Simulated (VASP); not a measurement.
# TiCl2 (Fm-3m) in VASP: notebook

Runs on TiCl2. Level: PBE+U. Tasks: single point.

Everything below comes from runs of VASP 6.6.1. Logs are shortened: lines on timing, memory, paths and dates and some standing lists are left out, and cuts for length are marked.

### 1 The cell of the first run

The structure is cubic, space group Fm-3m (No. 225). Conventional cell: a = 6.399 Å, b = 6.399 Å, c = 6.399 Å, α = 90.00°, β = 90.00°, γ = 90.00°. Ti (site symmetry m-3m) has 8 Cl at 2.77 Å within 3.7 Å. Cl (site symmetry -43m) has 4 Ti at 2.77 Å and 6 Cl at 3.20 Å within 3.7 Å.

### 2 Single point, PBE+U, collinear spin, zero start

INCAR reads:

```
SYSTEM = TiCl2
PREC     = Accurate       ! precision mode
ENCUT    = 500            ! plane-wave cutoff, eV
EDIFF    = 1E-6           ! SCF threshold, eV
ISMEAR   = 0              ! smearing method
SIGMA    = 0.05           ! smearing width, eV
LREAL    = .False.        ! projectors in reciprocal space
LASPH    = .True.         ! aspherical terms in the spheres
NELM     = 200            ! most SCF steps
ALGO     = Normal         ! electronic algorithm
ISIF     = 2              ! what is computed and relaxed
LWAVE    = .False.        ! write WAVECAR
LCHARG   = .True.         ! write CHGCAR
ISPIN    = 2              ! spin polarisation
MAGMOM   = 0 0 0 0 0 0    ! initial moments
LORBIT   = 11             ! projections on sites
LMAXMIX  = 4              ! l up to which the mixer works
LDAU     = .True.         ! DFT+U
LDAUTYPE = 2            
LDAUL    = 2 -1           ! shell
LDAUU    = 6 0            ! U, eV
LDAUJ    = 0 0          
LDAUPRINT= 1            
GGA      = PE             ! functional
LELF     = .True.         ! ELF
LVHAR    = .True.       
NBANDS   = 39             ! bands
GGA_COMPAT= .False.
```

KPOINTS reads:

```
Automatic mesh
0
Gamma
  5 5 5
  0 0 0
```

POSCAR reads:

```
TiCl2
1.0
    0.0000000000      3.1996761100      3.1996761100
    3.1996761100      0.0000000000      3.1996761100
    6.3993522200      6.3993522200      0.0000000000
Ti Cl
2 4
Direct
    0.0000000000      0.0000000000      0.0000000000
    0.0000000000      0.0000000000      0.5000000000
    0.2500000000      0.2500000000      0.1250000000
    0.7500000000      0.7500000000      0.3750000000
    0.2500000000      0.2500000000      0.6250000000
    0.7500000000      0.7500000000      0.8750000000
```

Potentials or basis: VASP PAW PBE potentials, release 64 (Ti_sv, Cl).

Launch:

```bash
$ cat potpaw_PBE.64/Ti_sv/POTCAR potpaw_PBE.64/Cl/POTCAR > POTCAR
$ mpirun -np 1 vasp_std > vasp.out
```

OUTCAR:

```text
SYSTEM = TiCl2
   PREC = Accurate
   ENCUT = 500
   EDIFF = 1E-6
   ISMEAR = 0
   LREAL = .False.
   LASPH = .True.
   NELM = 200
   ISIF = 2
   ISPIN = 2
   LORBIT = 11
   GGA = PE

 ion  position               nearest neighbor table
   1  0.000  0.000  0.000-   6 2.77   6 2.77   4 2.77   5 2.77   3 2.77   3 2.77   3 2.77   6 2.77

   2  0.000  0.000  0.500-   4 2.77   4 2.77   3 2.77   6 2.77   5 2.77   5 2.77   5 2.77   4 2.77

   3  0.250  0.250  0.125-   1 2.77   1 2.77   2 2.77   1 2.77
   4  0.750  0.750  0.375-   1 2.77   2 2.77   2 2.77   2 2.77
   5  0.250  0.250  0.625-   2 2.77   2 2.77   1 2.77   2 2.77
   6  0.750  0.750  0.875-   2 2.77   1 2.77   1 2.77   1 2.77

  LATTYP: Found a trigonal (rhomboedric) cell.
 ALAT       =     7.8375738117
 COS(alpha) =     0.8333333333

  Lattice vectors:

 A1 = (   6.3993522200,   3.1996761100,  -3.1996761100)
 A2 = (   3.1996761100,   3.1996761100,  -6.3993522200)
 A3 = (   3.1996761100,   6.3993522200,  -3.1996761100)

Analysis of symmetry for initial positions (statically):
=====================================================================
 Subroutine PRICEL returns following result:

  LATTYP: Found a face centered cubic cell.
 ALAT       =     6.3993522200
[... 12 lines left out ...]
 Subroutine GETGRP returns: Found 12 space group operations
 (whereof 12 operations were pure point group operations)
 out of a pool of 12 trial point group operations.

The static configuration has the point symmetry D_3d.

Analysis of symmetry for dynamics (positions and initial velocities):
=====================================================================
 Subroutine PRICEL returns following result:

  LATTYP: Found a face centered cubic cell.
 ALAT       =     6.3993522200
[... 12 lines left out ...]
 Subroutine GETGRP returns: Found 12 space group operations
 (whereof 12 operations were pure point group operations)
 out of a pool of 12 trial point group operations.

The dynamic configuration has the point symmetry D_3d.

Analysis of structural, dynamic, and magnetic symmetry:
=====================================================================
 Subroutine PRICEL returns following result:

  LATTYP: Found a face centered cubic cell.
 ALAT       =     6.3993522200
[... 12 lines left out ...]
 Subroutine GETGRP returns: Found 12 space group operations
 (whereof 12 operations were pure point group operations)
 out of a pool of 12 trial point group operations.

The overall configuration has the point symmetry D_3d.

 Subroutine INISYM returns: Found 12 space group operations
 (whereof 12 operations are pure point group operations),
 and found     2 'primitive' translations

----------------------------------------------------------------------------------------

                                     Primitive cell

  volume of cell :      65.5161

  direct lattice vectors                    reciprocal lattice vectors
     0.000000000  3.199676110  3.199676110    -0.156265817  0.156265817  0.156265817
     3.199676110  0.000000000  3.199676110     0.156265817 -0.156265817  0.156265817
     3.199676110  3.199676110  0.000000000     0.156265817  0.156265817 -0.156265817

  length of vectors
     4.525025350  4.525025350  4.525025350     0.270660334  0.270660334  0.270660334

  position of ions in fractional coordinates (direct lattice)
     0.000000000  0.000000000  0.000000000
     0.250000000  0.250000000  0.250000000
     0.750000000  0.750000000  0.750000000
[... 143 lines left out ...]
  o =  0.0291  v =  0.0000  0.0000  0.0000  0.0000  0.0000 -0.5774  0.5774  0.0000  0.5774  0.0000      0.0000  0.0000  0.0000  0.0000  0.0000  0.0000  0.0000  0.0000  0.0000  0.0000
  o =  0.0369  v =  0.8165  0.4012  0.0000  0.4153  0.0000  0.0000  0.0000  0.0000  0.0000  0.0000      0.0000  0.0000  0.0000  0.0000  0.0000  0.0000  0.0000  0.0000  0.0000  0.0000
  o =  0.0369  v =  0.0081  0.7111  0.0000 -0.7030 -0.0000  0.0000  0.0000  0.0000  0.0000  0.0000      0.0000  0.0000  0.0000  0.0000  0.0000  0.0000  0.0000  0.0000  0.0000  0.0000
  o =  0.0369  v =  0.5774 -0.5774 -0.0000 -0.5774  0.0000  0.0000  0.0000  0.0000  0.0000  0.0000      0.0000  0.0000  0.0000  0.0000  0.0000  0.0000  0.0000  0.0000  0.0000  0.0000
  o =  0.8618  v = -0.0000 -0.0000  1.0000 -0.0000 -0.0000  0.0000  0.0000  0.0000  0.0000  0.0000      0.0000  0.0000  0.0000  0.0000  0.0000  0.0000  0.0000  0.0000  0.0000  0.0000
  o =  0.8618  v =  0.0000  0.0000  0.0000 -0.0000  1.0000  0.0000  0.0000  0.0000  0.0000  0.0000      0.0000  0.0000  0.0000  0.0000  0.0000  0.0000  0.0000  0.0000  0.0000  0.0000

atom =   2  type =  1  l = 2

 onsite density matrix

spin component  1

  0.0369 -0.0000 -0.0000 -0.0000  0.0000
 -0.0000  0.0369 -0.0000  0.0000  0.0000
 -0.0000 -0.0000  0.8618 -0.0000  0.0000
 -0.0000  0.0000 -0.0000  0.0369 -0.0000
  0.0000  0.0000  0.0000 -0.0000  0.8618

spin component  2

  0.0291 -0.0000  0.0000 -0.0000  0.0000
 -0.0000  0.0291  0.0000  0.0000 -0.0000
  0.0000  0.0000  0.0042  0.0000  0.0000
 -0.0000  0.0000  0.0000  0.0291  0.0000
  0.0000 -0.0000  0.0000  0.0000  0.0042

 occupancies and eigenvectors

  o =  0.0042  v =  0.0000  0.0000  0.0000  0.0000  0.0000  0.0000  0.0000 -0.0137 -0.0000  0.9999      0.0000  0.0000  0.0000  0.0000  0.0000  0.0000  0.0000  0.0000  0.0000  0.0000
  o =  0.0042  v =  0.0000  0.0000  0.0000  0.0000  0.0000  0.0000  0.0000 -0.9999  0.0000 -0.0137      0.0000  0.0000  0.0000  0.0000  0.0000  0.0000  0.0000  0.0000  0.0000  0.0000
  o =  0.0291  v =  0.0000  0.0000  0.0000  0.0000  0.0000  0.3110 -0.4983  0.0000  0.8093  0.0000      0.0000  0.0000  0.0000  0.0000  0.0000  0.0000  0.0000  0.0000  0.0000  0.0000
  o =  0.0291  v =  0.0000  0.0000  0.0000  0.0000  0.0000 -0.7549 -0.6468 -0.0000 -0.1081  0.0000      0.0000  0.0000  0.0000  0.0000  0.0000  0.0000  0.0000  0.0000  0.0000  0.0000
  o =  0.0291  v =  0.0000  0.0000  0.0000  0.0000  0.0000  0.5774 -0.5774  0.0000 -0.5774 -0.0000      0.0000  0.0000  0.0000  0.0000  0.0000  0.0000  0.0000  0.0000  0.0000  0.0000
  o =  0.0369  v =  0.8162  0.4270  0.0000  0.3892 -0.0000  0.0000  0.0000  0.0000  0.0000  0.0000      0.0000  0.0000  0.0000  0.0000  0.0000  0.0000  0.0000  0.0000  0.0000  0.0000
  o =  0.0369  v = -0.0218  0.6959 -0.0000 -0.7178 -0.0000  0.0000  0.0000  0.0000  0.0000  0.0000      0.0000  0.0000  0.0000  0.0000  0.0000  0.0000  0.0000  0.0000  0.0000  0.0000
  o =  0.0369  v =  0.5774 -0.5774 -0.0000 -0.5774 -0.0000  0.0000  0.0000  0.0000  0.0000  0.0000      0.0000  0.0000  0.0000  0.0000  0.0000  0.0000  0.0000  0.0000  0.0000  0.0000
  o =  0.8618  v = -0.0000 -0.0000  1.0000 -0.0000 -0.0000  0.0000  0.0000  0.0000  0.0000  0.0000      0.0000  0.0000  0.0000  0.0000  0.0000  0.0000  0.0000  0.0000  0.0000  0.0000
  o =  0.8618  v =  0.0000  0.0000  0.0000 -0.0000  1.0000  0.0000  0.0000  0.0000  0.0000  0.0000      0.0000  0.0000  0.0000  0.0000  0.0000  0.0000  0.0000  0.0000  0.0000  0.0000

 number of electron      52.0000000 magnetization       4.0000139

 Free energy of the ion-electron system (eV)
  ---------------------------------------------------
  ext. energy  EPLUGINS =         0.00000000
  ---------------------------------------------------
  free energy    TOTEN  =       -26.69181228 eV

  energy without entropy =      -26.69181228  energy(sigma->0) =      -26.69181228

 E-fermi :   3.6229     XC(G=0):  -9.2921

 val. band max:        3.2581314680   @ k =  -0.2000   0.2000   0.0000
 cond. band min:       7.3204616496   @ k =   0.0000   0.0000   0.0000
 fundamental gap:      4.0623301816
 Fermi energy:         3.6228868955

 spin component 1

 k-point     1 :       0.0000    0.0000    0.0000
  band No.  band energies     occupation
      1     -52.7542      1.00000
      2     -52.7539      1.00000
      3     -29.0538      1.00000
      4     -29.0473      1.00000
      5     -29.0472      1.00000
      6     -29.0463      1.00000
[... 768 lines left out ...]
     37      10.3264      0.00000
     38      11.4710      0.00000
 Fermi energy:         3.6228868955

 spin component 2

 k-point     1 :       0.0000    0.0000    0.0000
  band No.  band energies     occupation
      1     -51.0930      1.00000
      2     -51.0927      1.00000
      3     -27.3976      1.00000
      4     -27.3896      1.00000
      5     -27.3896      1.00000
      6     -27.3883      1.00000
[... 768 lines left out ...]
     37      11.1656      0.00000
     38      12.2279      0.00000
 [bands above 38 left out]

------------------------ aborting loop because EDIFF is reached ----------------------------------------

  FORCE on cell =-STRESS in cart. coord.  units (eV):
  Direction    XX          YY          ZZ          XY          YZ          ZX
  --------------------------------------------------------------------------------------
  -------------------------------------------------------------------------------------
  Total        1.5036655      1.5036655      1.5036655      0.0005828     -0.0005828     -0.0005828
  in kB       18.3858520     18.3858520     18.3858520      0.0071255     -0.0071255     -0.0071255
  external PRESSURE =      18.3858520 kB  Pullay stress =       0.0000000 kB

 VOLUME and BASIS-vectors are now :
 -----------------------------------------------------------------------------
  energy-cutoff  :      500.00
  volume of cell :      131.03
      direct lattice vectors                 reciprocal lattice vectors
     0.000000000  3.199676110  3.199676110    -0.156265817  0.156265817  0.156265817
     3.199676110  0.000000000  3.199676110     0.156265817 -0.156265817  0.156265817
     6.399352220  6.399352220  0.000000000     0.078132908  0.078132908 -0.078132908

 POSITION                                       TOTAL-FORCE (eV/Angst)
 -----------------------------------------------------------------------------------
      0.00000      0.00000      0.00000         0.000000     -0.000000     -0.000000
      3.19968      3.19968      0.00000        -0.000000     -0.000000     -0.000000
      1.59984      1.59984      1.59984        -0.000021     -0.000021      0.000021
      4.79951      4.79951      4.79951         0.000021      0.000021     -0.000021
      4.79951      4.79951      1.59984        -0.000021     -0.000021      0.000021
      7.99919      7.99919      4.79951         0.000021      0.000021     -0.000021
 -----------------------------------------------------------------------------------
    total drift:                               -0.000000      0.000000      0.000000

  FREE ENERGIE OF THE ION-ELECTRON SYSTEM (eV)
  ---------------------------------------------------
  free  energy   TOTEN  =       -26.6918122838 eV

  energy  without entropy=      -26.6918122838  energy(sigma->0) =      -26.69181228

 total charge

# of ion       s       p       d       tot
------------------------------------------
    1        2.083   6.015   1.916  10.014
    2        2.083   6.015   1.916  10.014
    3        1.597   3.580   0.000   5.177
    4        1.597   3.580   0.000   5.177
    5        1.597   3.580   0.000   5.177
    6        1.597   3.580   0.000   5.177
--------------------------------------------------
tot         10.553  26.350   3.833  40.736

 magnetization (x)

# of ion       s       p       d       tot
------------------------------------------
    1        0.013   0.010   1.729   1.752
    2        0.013   0.010   1.729   1.752
    3       -0.001  -0.018   0.000  -0.019
    4       -0.001  -0.018   0.000  -0.019
    5       -0.001  -0.018   0.000  -0.019
    6       -0.001  -0.018   0.000  -0.019
--------------------------------------------------
tot          0.024  -0.052   3.458   3.430
```

Wall time 15 min (1 thread of Oxide Virtual Turin-like, shared host); peak memory 0.4 GiB.

Results:

- Free energy: -26.6918 eV
- Pressure: 1.8 GPa
- Band gap on the k mesh: 4.06 eV
- Net moment: 4.00 μB per cell
- Site moments: Ti +1.75; Cl -0.02 μB
- Valence electrons inside the program's atomic spheres: Ti 10.01; Cl 5.18

Levels at points of the mesh, in eV from the valence-band top:
Spin up:
| k point | band 24 | band 25 | band 26 | band 27 | band 28 | band 29 | band 30 | band 31 | band 32 | band 33 |
| --- | --- | --- | --- | --- | --- | --- | --- | --- | --- | --- |
| (0.00, 0.00, 0.00) | -1.24 | -0.42 | -0.42 | -0.02 | -0.02 | 4.06 | 5.06 | 5.63 | 5.63 | 6.18 |
Spin down:
| k point | band 21 | band 22 | band 23 | band 24 | band 25 | band 26 | band 27 | band 28 |
| --- | --- | --- | --- | --- | --- | --- | --- | --- |
| (0.00, 0.00, 0.00) | -2.49 | -1.24 | -1.24 | -1.24 | 4.68 | 5.42 | 5.42 | 5.78 |

Eigenvalues of the final occupation matrices:
```csv
site,spin,trace,eigenvalues
site 1 d,1,1.83,0.04 0.04 0.04 0.86 0.86
site 1 d,2,0.10,0.00 0.00 0.03 0.03 0.03
site 2 d,1,1.83,0.04 0.04 0.04 0.86 0.86
site 2 d,2,0.10,0.00 0.00 0.03 0.03 0.03
```

Caveat: an odd mesh through Γ misses points on the zone boundary, where band edges can lie.

### 3 Single point, PBE+U, collinear spin

INCAR reads:

```
SYSTEM = TiCl2
ALGO = Normal ; EDIFF = 1E-6
ENCUT = 500 ; GGA = PE
GGA_COMPAT = .FALSE. ; ISIF = 2
ISMEAR = 0 ; ISPIN = 2
LASPH = .TRUE. ; LCHARG = .FALSE.
LDAU = .TRUE. ; LDAUJ = 0 0
LDAUL = 2 -1 ; LDAUPRINT = 1
LDAUTYPE = 2 ; LDAUU = 6 0
LMAXMIX = 4 ; LORBIT = 11
LREAL = .FALSE. ; LWAVE = .FALSE.
MAGMOM = 1.88 -1.9 0 -0.02 -0.02 0 ; NBANDS = 39
NELM = 200 ; PREC = Accurate
SIGMA = 0.05
```

KPOINTS reads:

```
k-points
0
G
  5 5 5
  0 0 0
```

POSCAR is that of step 2.

Potentials or basis: VASP PAW PBE potentials, release 64 (Ti_sv, Cl).

Launch:

```bash
$ cat potpaw_PBE.64/Ti_sv/POTCAR potpaw_PBE.64/Cl/POTCAR > POTCAR
$ mpirun -np 1 vasp_std > vasp.out
```

Wall time 6.7 min (1 thread of Oxide Virtual Turin-like, shared host); peak memory 0.38 GiB.

It converged, with:

```yaml
Free_energy: -26.6801 eV
Pressure: 1.9 GPa
Band_gap_on_the_k_mesh: 4.34 eV
Net_moment: 0.00 μB per cell
Site_moments: Ti +1.75, -1.75; Cl -0.01, +0.01 (each value once) μB
Valence_electrons_inside_the_program's_atomic_spheres: Ti 10.01; Cl 5.18
```

Levels at points of the mesh, in eV from the valence-band top:
Spin up:
| k point | band 23 | band 24 | band 25 | band 26 | band 27 | band 28 | band 29 | band 30 |
| --- | --- | --- | --- | --- | --- | --- | --- | --- |
| (0.00, 0.00, 0.00) | -1.23 | -1.23 | -0.21 | -0.21 | 4.34 | 5.35 | 5.46 | 5.46 |
Spin down:
```
           k point  band 22  band 23  band 24  band 25  band 26  band 27  band 28  band 29  band 30  band 31
(0.00, 0.00, 0.00)    -1.23    -1.23    -1.23    -0.21    -0.21     4.34     5.35     5.46     5.46     6.18
```

Eigenvalues of the final occupation matrices:
```
    site  spin  trace               eigenvalues
site 1 d     1   1.83  0.04 0.04 0.04 0.86 0.86
site 1 d     2   0.10  0.00 0.00 0.03 0.03 0.03
site 2 d     1   0.10  0.00 0.00 0.03 0.03 0.03
site 2 d     2   1.83  0.04 0.04 0.04 0.86 0.86
```

Caveat: an odd mesh through Γ misses points on the zone boundary, where band edges can lie.

(Continued in part 2 of 2.)
